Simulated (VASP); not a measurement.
# From one sheet to two: 1T-TiSe2 monolayer

What are the lattice, gap and band positions of 1T-TiSe2 monolayer, and what does a second sheet change?

Program: VASP 6.6.1. Level of theory: PBE with D3(BJ), no spin polarisation; plane waves and PAW (Ti, Se), in the first sound run; inputs show where later runs differ. Results are calculated unless marked as measured.

## Step 1: The starting structure

The cell holds 3 atoms: 1 Ti and 2 Se. Its edges and angles: a = 3.540 Å, b = 3.540 Å, c = 22.000 Å, α = 90.0°, β = 90.0°, γ = 120.0°. Vacuum lies along c.

## Step 2: Relaxing the monolayer

The sheet's cell relaxes in its plane with the atoms, while the vacuum is kept.

Input file INCAR:

```
SYSTEM = TiSe2
PREC = Normal
ENCUT = 350
EDIFF = 1E-06
NELM = 120
ISMEAR = 0
SIGMA = 0.03
LREAL = .FALSE.
ALGO = Normal
GGA = PE
IVDW = 12
NBANDS = 14
LASPH = .TRUE.
LORBIT = 11
LWAVE = .FALSE.
LCHARG = .FALSE.
KPAR = 4
IBRION = 2
NSW = 50
ISIF = 3
EDIFFG = -0.015
POTIM = 0.4
IDIPOL = 3
LDIPOL = .TRUE.
DIPOL = 0.5 0.5 0.5
LATTICE_CONSTRAINTS = .TRUE. .TRUE. .FALSE.
```

Input file POSCAR:

```
TiSe2
1.0
    3.5400000000      0.0000000000      0.0000000000
   -1.7700000000      3.0657299294      0.0000000000
    0.0000000000      0.0000000000     22.0000000000
Ti Se
1 2
Direct
    0.0000000000      0.0000000000      0.5000000000
    0.3333333333      0.6666666667      0.4318181818
    0.6666666667      0.3333333333      0.5681818182
```

Input file KPOINTS:

```
Automatic mesh
0
Gamma
12 12 1
0 0 0
```

PAW data sets: Ti and Se (PBE family, release 64).

Command:

```console
$ mpirun -np 4 vasp_std
```

The log of the run:

```text
[banner, memory and clock lines left out]
running    4 mpi-ranks, on    1 nodes
 distrk:  each k-point on    1 cores,    4 groups
 distr:  one band on    1 cores,    1 groups

 POSCAR found type information on POSCAR TiSe
 POSCAR found :  2 types and       3 ions
 LDA part: xc-table for (Slater+PW92), standard interpolation
 POSCAR, INCAR and KPOINTS ok, starting setup
 FFT: planning ... GRIDC
 FFT: planning ... GRID_SOFT
 FFT: planning ... GRID
 WAVECAR not read
 entering main loop
       N       E                     dE             d eps       ncg     rms          rms(c)
DAV:   1     0.103108868001E+03    0.10311E+03   -0.40139E+03   532   0.593E+02
DAV:   2    -0.530700814792E+01   -0.10842E+03   -0.10069E+03   764   0.146E+02
DAV:   3    -0.207503537058E+02   -0.15443E+02   -0.15071E+02   698   0.641E+01
DAV:   4    -0.211673424016E+02   -0.41699E+00   -0.41671E+00   706   0.125E+01
DAV:   5    -0.211749777446E+02   -0.76353E-02   -0.76326E-02   730   0.156E+00    0.152E+01
DAV:   6    -0.193662754676E+02    0.18087E+01   -0.70285E+00   646   0.326E+01    0.885E+00
DAV:   7    -0.190779203072E+02    0.28836E+00   -0.98050E+00   638   0.438E+01    0.792E+00
DAV:   8    -0.180829828451E+02    0.99494E+00   -0.98785E-01   612   0.127E+01    0.158E+00
DAV:   9    -0.180402387713E+02    0.42744E-01   -0.70009E-02   756   0.296E+00    0.491E-01
DAV:  10    -0.180348786066E+02    0.53602E-02   -0.23344E-02   634   0.923E-01    0.187E-01
DAV:  11    -0.180341763470E+02    0.70226E-03   -0.12799E-03   670   0.467E-01    0.586E-02
DAV:  12    -0.180337458279E+02    0.43052E-03   -0.53952E-04   682   0.135E-01    0.605E-02
DAV:  13    -0.180337194727E+02    0.26355E-04   -0.21499E-04   628   0.121E-01    0.349E-02
DAV:  14    -0.180339058546E+02   -0.18638E-03   -0.17534E-04   592   0.895E-02    0.313E-02
DAV:  15    -0.180342940694E+02   -0.38821E-03   -0.78832E-05   574   0.128E-01    0.401E-02
DAV:  16    -0.180344116792E+02   -0.11761E-03   -0.46793E-05   672   0.106E-01    0.113E-02
DAV:  17    -0.180345368078E+02   -0.12513E-03   -0.97193E-06   622   0.206E-02    0.498E-03
DAV:  18    -0.180345814290E+02   -0.44621E-04   -0.29663E-06   652   0.132E-02    0.423E-03
DAV:  19    -0.180346135686E+02   -0.32140E-04   -0.14040E-06   540   0.104E-02    0.157E-03
DAV:  20    -0.180346189295E+02   -0.53609E-05   -0.22200E-07   520   0.234E-03    0.133E-03
DAV:  21    -0.180346208777E+02   -0.19482E-05   -0.88381E-08   470   0.277E-03    0.362E-04
DAV:  22    -0.180346222993E+02   -0.14216E-05   -0.53550E-08   422   0.767E-04    0.129E-04
DAV:  23    -0.180346224700E+02   -0.17077E-06   -0.11762E-08   476   0.419E-04
   1 F= -.18937086E+02 E0= -.18936818E+02  d E =-.189371E+02
 curvature:   0.00 expect dE= 0.000E+00 dE for cont linesearch  0.000E+00
 trial: gam= 0.00000 g(F)=  0.115E-01 g(S)=  0.252E-02 ort = 0.000E+00 (trialstep = 0.100E+01)
 search vector abs. value=  0.140E-01
 bond charge predicted
       N       E                     dE             d eps       ncg     rms          rms(c)
DAV:   1    -0.180441888422E+02   -0.95665E-02   -0.43564E-01   532   0.368E+00    0.291E-01
DAV:   2    -0.180437001655E+02    0.48868E-03   -0.19384E-02   598   0.114E+00    0.264E-01
DAV:   3    -0.180425762683E+02    0.11239E-02   -0.26171E-03   616   0.784E-01    0.133E-01
DAV:   4    -0.180421904748E+02    0.38579E-03   -0.43776E-04   616   0.175E-01    0.563E-02
DAV:   5    -0.180421170039E+02    0.73471E-04   -0.26293E-04   622   0.102E-01    0.411E-02
DAV:   6    -0.180421214796E+02   -0.44757E-05   -0.60652E-06   648   0.279E-02    0.255E-02
DAV:   7    -0.180421099217E+02    0.11558E-04   -0.17107E-05   622   0.423E-02    0.333E-03
DAV:   8    -0.180421100971E+02   -0.17540E-06   -0.17230E-06   500   0.995E-03
   2 F= -.18949301E+02 E0= -.18949040E+02  d E =-.122151E-01
[...]
3 F= -.18969298E+02 E0= -.18968934E+02  d E =-.322127E-01
[...]
4 F= -.18926628E+02 E0= -.18926403E+02  d E =0.104576E-01
[...]
5 F= -.18971658E+02 E0= -.18971436E+02  d E =-.345720E-01
[...]
6 F= -.18971667E+02 E0= -.18971445E+02  d E =-.345811E-01
[...]
7 F= -.18971525E+02 E0= -.18971304E+02  d E =0.141384E-03
 trial-energy change:    0.000141  1 .order    0.000147   -0.001289    0.001583
 step:   0.8191(harm=  0.8139)  dis= 0.00067  next Energy=   -18.971958 (dE=-0.292E-03)
 bond charge predicted
       N       E                     dE             d eps       ncg     rms          rms(c)
DAV:   1    -0.180429855254E+02   -0.57229E-02   -0.28245E-02   532   0.975E-01    0.208E-01
DAV:   2    -0.180427757440E+02    0.20978E-03   -0.30316E-03   712   0.776E-01    0.251E-01
DAV:   3    -0.180420247681E+02    0.75098E-03   -0.85603E-04   644   0.458E-01    0.890E-02
DAV:   4    -0.180419096338E+02    0.11513E-03   -0.28126E-04   628   0.103E-01    0.233E-02
DAV:   5    -0.180419098396E+02   -0.20588E-06   -0.55844E-06   616   0.202E-02
   8 F= -.18971961E+02 E0= -.18971739E+02  d E =-.293881E-03
 curvature:  -0.43 expect dE=-0.490E-05 dE for cont linesearch -0.116E-05
 trial: gam= 0.04727 g(F)=  0.640E-05 g(S)=  0.498E-05 ort =-0.450E-04 (trialstep = 0.161E+01)
 search vector abs. value=  0.881E-05
 reached required accuracy - stopping structural energy minimisation
```

It took 36 s on 4 MPI ranks of Intel Xeon Platinum 8488C (Sapphire Rapids), shared host; peak memory 0.75 GiB; 2.3 min of CPU time.

The logs omit lines about the potential files and the build; timing stands in the text.

Parts of OUTCAR (step 2):

```text
ion  position               nearest neighbor table
   1  0.000  0.000  0.500-   2 2.54   3 2.54   3 2.54   2 2.54   3 2.54   2 2.54
   2  0.333  0.667  0.432-   1 2.54   1 2.54   1 2.54
   3  0.667  0.333  0.568-   1 2.54   1 2.54   1 2.54

  LATTYP: Found a hexagonal cell.
 ALAT       =     3.5400000000
 C/A-ratio  =     6.2146892655

 Subroutine GETGRP returns: Found 12 space group operations
 (whereof 12 operations were pure point group operations)

The static configuration has the point symmetry D_3d.

 Found     19 irreducible k-points:

   k-points           NKPTS =     19   k-points in BZ     NKDIM =     19   number of bands    NBANDS=     14

   dimension x,y,z NGX =    16 NGY =   16 NGZ =  108
   dimension x,y,z NGXF=    32 NGYF=   32 NGZF=  216

   ENCUT  =  350.0 eV  25.72 Ry    5.07 a.u.   5.40  5.40 33.56*2*pi/ulx,y,z

   NELECT =      16.0000    total number of electrons

 k-points in reciprocal lattice and weights: Automatic mesh
   0.00000000  0.00000000  0.00000000       0.007
   0.08333333 -0.00000000  0.00000000       0.042
   0.16666667 -0.00000000  0.00000000       0.042
   0.25000000  0.00000000  0.00000000       0.042
   0.33333333 -0.00000000  0.00000000       0.042
   0.41666667 -0.00000000  0.00000000       0.042
   0.50000000  0.00000000  0.00000000       0.021
   0.08333333  0.08333333  0.00000000       0.042
   0.16666667  0.08333333  0.00000000       0.083
[...]
0.33333333  0.25000000  0.00000000       0.083
   0.33333333  0.33333333  0.00000000       0.014

 Edisp (eV)   -0.93426

 dipolmoment           0.000000      0.000000      0.000000 electrons x Angstroem

 average (electrostatic) potential at core
       1 -33.2796       2 -60.8112       3 -60.8112

 E-fermi :  -2.8638

 k-point     1 :       0.0000    0.0000    0.0000
  band No.  band energies     occupation
    ...
      2     -15.7259      2.00000
      3      -7.4490      2.00000
      4      -4.8476      2.00000
      5      -4.8476      2.00000
      6      -4.3969      2.00000
      7      -2.3058      0.00000
      8      -2.3058      0.00000
      9      -2.1160      0.00000
     10      -2.1160      0.00000
     11      -2.0887      0.00000
    ...

 k-point     2 :       0.0833   -0.0000    0.0000
  band No.  band energies     occupation
    ...
      3      -7.3514      2.00000
      4      -5.2517      2.00000
      5      -4.8282      2.00000
      6      -4.0906      2.00000
      7      -3.0895      2.00000
      8      -2.7581      0.00000
      9      -2.2154      0.00000
     10      -1.7126      0.00000
     11      -1.6879      0.00000
     12       0.3532      0.00000
    ...

 k-point     3 :       0.1667   -0.0000    0.0000
  band No.  band energies     occupation
    ...
      4      -5.8222      2.00000
      5      -4.7935      2.00000
      6      -4.3415      2.00000
      7      -3.8455      2.00000
      8      -3.2344      2.00000
      9      -2.3400      0.00000
     10      -1.4374      0.00000
     11      -1.3870      0.00000
     12      -0.1841      0.00000
     13       0.5434      0.00000
    ...

 Edisp (eV)   -0.93005

  Total       0.01391     0.01391    -0.03271     0.00000    -0.00000     0.00000
  in kB       0.09763     0.09763    -0.22955     0.00000    -0.00000     0.00000
  external pressure =       -0.01 kB  Pullay stress =        0.00 kB

  energy-cutoff  :      350.00
  volume of cell :      228.32
      direct lattice vectors                 reciprocal lattice vectors
     3.461715788  0.000000000  0.000000000     0.288874091  0.166781534  0.000000000
    -1.730857894  2.997933813  0.000000000    -0.000000000  0.333563068  0.000000000
     0.000000000  0.000000000 22.000000000     0.000000000  0.000000000  0.045454545

 POSITION                                       TOTAL-FORCE (eV/Angst)
 -----------------------------------------------------------------------------------
      3.46172      0.00000     11.00000         0.000000      0.000000      0.000000
     -0.00000      1.99862      9.42527         0.000000     -0.000000      0.009103
      1.73086      0.99931     12.57473        -0.000000      0.000000     -0.009103
 -----------------------------------------------------------------------------------
    total drift:                                0.000000     -0.000000      0.000000

  FREE ENERGIE OF THE ION-ELECTRON SYSTEM (eV)
  ---------------------------------------------------
  free  energy   TOTEN  =       -18.9719606519 eV

  energy  without entropy=      -18.9715174267  energy(sigma->0) =      -18.97173904

 reached required accuracy - stopping structural energy minimisation

 vacuum level on the upper side and lower side of the slab         2.352         2.352

 total charge
# of ion       s       p       d       tot
------------------------------------------
    1        0.432   0.713   2.427   3.572
    2        1.477   2.349   0.034   3.860
    3        1.477   2.349   0.034   3.860
--------------------------------------------------
tot          3.385   5.411   2.496  11.292

[... 3 further parts left out ...]
```

CONTCAR:

```
TiSe2
   1.00000000000000
     3.4617157882873841    0.0000000000000000    0.0000000000000000
    -1.7308578941436921    2.9979338133414313    0.0000000000000000
     0.0000000000000000    0.0000000000000000   22.0000000000000000
  Ti              Se
     1     2
Direct
     1.0000000000000000    0.0000000000000000    0.5000000000000000
     0.3333333332999970    0.6666666667000030    0.4284213843063830
     0.6666666667000030    0.3333333332999970    0.5715786156936169
```

This run has no spin polarisation, although Ti can carry a moment. The data set Ti keeps the semicore shell frozen, which is cheaper and a little less accurate. The run keeps the 12 symmetry operations of its start, so it cannot find a distortion of lower symmetry.

The steps of the relaxation:

```
step  energy less that of the first step (eV)  largest force (eV/Å)  pressure (GPa)  volume (Å³)
   1                                   0.0000                0.3855            0.12       238.76
   2                                  -0.0122                0.2847            0.08       236.84
   3                                  -0.0322                0.0710           -0.06       231.27
   4                                   0.0105                0.5321           -0.26       220.32
   5                                  -0.0346                0.0332           -0.10       229.31
   6                                  -0.0346                0.0437           -0.10       229.12
   7                                  -0.0344                0.0349            0.11       227.34
   8                                  -0.0349                0.0091            0.00       228.32
```

```
cell as run  before  after  change
      a (Å)   3.540  3.462  -2.2 %
      b (Å)   3.540  3.462  -2.2 %
```

The atoms that moved most (Å, along periodic axes as changes of fractional coordinates times the final cell, across vacuum about the mean position):

```
atom     dx     dy      dz  length
 Se3  0.000  0.000   0.075   0.075
 Se2  0.000  0.000  -0.075   0.075
```

The relaxed structure:

```xyz
3
Lattice="3.4617 0.0000 0.0000 -1.7309 2.9979 0.0000 0.0000 0.0000 22.0000" Properties=species:S:1:pos:R:3
Ti    0.0000    0.0000   11.0000
Se    0.0000    1.9986    9.4253
Se    1.7309    0.9993   12.5747
```

Numbers from this step:

| Item | Value |
| --- | --- |
| electronic cycles | 87 |
| electrons | 16 |
| free energy (TOTEN) | -18.97 eV |
| energy at zero smearing | -18.97 eV |
| Fermi energy | -2.864 eV |
| metallic | yes |
| dipole moment | 0, 0, 0 e·Å |

The run ended after 8 ionic steps, 0.035 eV below its first step, once forces and stress met EDIFFG = -0.015.

## Step 3: A second relaxation

The plane waves were chosen for the start cell, so the relaxation is repeated from its end.

Changes to INCAR since step 2:

```diff
@@ -18,3 +18,3 @@
 IBRION = 2
-NSW = 50
+NSW = 30
 ISIF = 3
```

Input file POSCAR:

```
TiSe2
1.0
    3.4617157883      0.0000000000      0.0000000000
   -1.7308578941      2.9979338133      0.0000000000
    0.0000000000      0.0000000000     22.0000000000
Ti Se
1 2
Direct
    0.0000000000      0.0000000000      0.5000000000
    0.3333333333      0.6666666667      0.4284213843
    0.6666666667      0.3333333333      0.5715786157
```

KPOINTS is that of step 2.

Command:

```console
$ mpirun -np 4 vasp_std
```

The log of the run:

```text
[... set-up lines as in an earlier step ...]
 entering main loop
       N       E                     dE             d eps       ncg     rms          rms(c)
DAV:   1     0.103163601151E+03    0.10316E+03   -0.40155E+03   540   0.597E+02
DAV:   2    -0.563964413477E+01   -0.10880E+03   -0.10130E+03   754   0.151E+02
DAV:   3    -0.206223267256E+02   -0.14983E+02   -0.14556E+02   726   0.634E+01
DAV:   4    -0.210153556865E+02   -0.39303E+00   -0.39270E+00   670   0.122E+01
DAV:   5    -0.210224893867E+02   -0.71337E-02   -0.71330E-02   736   0.151E+00    0.152E+01
DAV:   6    -0.195323987932E+02    0.14901E+01   -0.67292E+00   650   0.328E+01    0.902E+00
DAV:   7    -0.190579953580E+02    0.47440E+00   -0.10046E+01   668   0.444E+01    0.787E+00
DAV:   8    -0.180866876360E+02    0.97131E+00   -0.98633E-01   638   0.124E+01    0.159E+00
DAV:   9    -0.180485127567E+02    0.38175E-01   -0.73686E-02   800   0.294E+00    0.448E-01
DAV:  10    -0.180431319995E+02    0.53808E-02   -0.18627E-02   640   0.108E+00    0.287E-01
DAV:  11    -0.180408851151E+02    0.22469E-02   -0.50331E-03   688   0.103E+00    0.156E-01
DAV:  12    -0.180404818868E+02    0.40323E-03   -0.59745E-04   676   0.321E-01    0.510E-02
DAV:  13    -0.180405479889E+02   -0.66102E-04   -0.81078E-04   688   0.337E-01    0.126E-01
DAV:  14    -0.180405485338E+02   -0.54483E-06   -0.32888E-04   550   0.310E-01    0.332E-02
DAV:  15    -0.180410558716E+02   -0.50734E-03   -0.15151E-04   580   0.693E-02    0.250E-02
DAV:  16    -0.180411416967E+02   -0.85825E-04   -0.14318E-05   634   0.436E-02    0.169E-02
DAV:  17    -0.180412918706E+02   -0.15017E-03   -0.10263E-05   686   0.369E-02    0.394E-03
DAV:  18    -0.180413281323E+02   -0.36262E-04   -0.29216E-06   674   0.123E-02    0.530E-03
DAV:  19    -0.180413593308E+02   -0.31198E-04   -0.91757E-07   512   0.542E-03    0.376E-03
DAV:  20    -0.180413672084E+02   -0.78776E-05   -0.37515E-07   504   0.626E-03    0.133E-03
DAV:  21    -0.180413719438E+02   -0.47354E-05   -0.20152E-07   472   0.232E-03    0.282E-04
DAV:  22    -0.180413730534E+02   -0.11097E-05   -0.45271E-08   452   0.116E-03    0.208E-04
DAV:  23    -0.180413734487E+02   -0.39530E-06   -0.14635E-08   464   0.401E-04
   1 F= -.18971424E+02 E0= -.18971203E+02  d E =-.189714E+02
 curvature:   0.00 expect dE= 0.000E+00 dE for cont linesearch  0.000E+00
 trial: gam= 0.00000 g(F)=  0.552E-05 g(S)=  0.119E-05 ort = 0.000E+00 (trialstep = 0.100E+01)
 search vector abs. value=  0.671E-05
 reached required accuracy - stopping structural energy minimisation
```

Wall time 12 s (4 MPI ranks); peak memory 0.75 GiB; 35 s of CPU time.

Parts of OUTCAR (step 3):

```text
  LATTYP: Found a hexagonal cell.
 ALAT       =     3.4617157883
 C/A-ratio  =     6.3552299915

The static configuration has the point symmetry D_3d.

 Found     19 irreducible k-points:

   ENCUT  =  350.0 eV  25.72 Ry    5.07 a.u.   5.28  5.28 33.56*2*pi/ulx,y,z

   NELECT =      16.0000    total number of electrons

 E-fermi :  -2.8642

 k-point     1 :       0.0000    0.0000    0.0000
  band No.  band energies     occupation
    ...
      2     -15.7268      2.00000
      3      -7.4498      2.00000
      4      -4.8481      2.00000
      5      -4.8481      2.00000
      6      -4.3978      2.00000
      7      -2.3058      0.00000
      8      -2.3058      0.00000
      9      -2.1173      0.00000
     10      -2.1173      0.00000
     11      -2.0889      0.00000
    ...

 k-point     2 :       0.0833    0.0000    0.0000
  band No.  band energies     occupation
    ...
      3      -7.3523      2.00000
      4      -5.2524      2.00000
      5      -4.8288      2.00000
      6      -4.0915      2.00000
      7      -3.0904      2.00000
      8      -2.7588      0.00000
      9      -2.2156      0.00000
     10      -1.7133      0.00000
     11      -1.6884      0.00000
     12       0.3526      0.00000
    ...

 Edisp (eV)   -0.93005

  Total       0.00680     0.00680    -0.03959     0.00000     0.00000     0.00000
  in kB       0.04775     0.04775    -0.27780     0.00000     0.00000     0.00000
  external pressure =       -0.06 kB  Pullay stress =        0.00 kB

  energy-cutoff  :      350.00
  volume of cell :      228.32
      direct lattice vectors                 reciprocal lattice vectors
     3.461715788  0.000000000  0.000000000     0.288874091  0.166781534  0.000000000
    -1.730857894  2.997933813  0.000000000     0.000000000  0.333563068  0.000000000
     0.000000000  0.000000000 22.000000000     0.000000000  0.000000000  0.045454545

 POSITION                                       TOTAL-FORCE (eV/Angst)
 -----------------------------------------------------------------------------------
      0.00000      0.00000     11.00000        -0.000000      0.000000      0.000000
     -0.00000      1.99862      9.42527         0.000000      0.000000      0.008457
      1.73086      0.99931     12.57473        -0.000000      0.000000     -0.008457
 -----------------------------------------------------------------------------------
    total drift:                                0.000000      0.000000      0.000000

  FREE ENERGIE OF THE ION-ELECTRON SYSTEM (eV)
  ---------------------------------------------------
  free  energy   TOTEN  =       -18.9714242610 eV

  energy  without entropy=      -18.9709810361  energy(sigma->0) =      -18.97120265

 vacuum level on the upper side and lower side of the slab         2.305         2.305

 total charge
# of ion       s       p       d       tot
------------------------------------------
    1        0.432   0.713   2.426   3.571
    2        1.477   2.349   0.034   3.860
    3        1.477   2.349   0.034   3.860
--------------------------------------------------
tot          3.385   5.411   2.495  11.291

[... 5 parts as in an earlier step ...]

[... 7 further parts left out ...]
```

CONTCAR:

```
TiSe2
   1.00000000000000
     3.4617157882999998    0.0000000000000000    0.0000000000000000
    -1.7308578940999999    2.9979338133000000    0.0000000000000000
     0.0000000000000000    0.0000000000000000   22.0000000000000000
  Ti              Se
     1     2
Direct
     0.0000000000000000    0.0000000000000000    0.5000000000000000
     0.3333333332999970    0.6666666667000030    0.4284213843000018
     0.6666666667000030    0.3333333332999970    0.5715786156999982
```

Little changed from the start: no atom moved by 0.005 Å and no cell edge by 0.1 %.

Numbers from this step:

```yaml
electronic_cycles: 23
```

The start already met the threshold, so nothing moved.

(Part 1 of 5 ends here.)

[Lines on the potential files, build, host, timing and source positions are cut from VASP's logs without a mark.]

[Logs are printed without paths, hosts, clocks, repeated set-up lines and the standing remarks that a program may print on its own settings, such as how far it seeks lower states.]

[Hosts, paths, dates, database ids (printed as entryN), source tags and the programs' standing remarks are cut or masked in the printed files.]

[Runs that stopped without an error message from VASP are left out.]

[In band tables of VASP the shares of atoms and orbitals are scaled to a sum of 1 inside the atoms' spheres.]
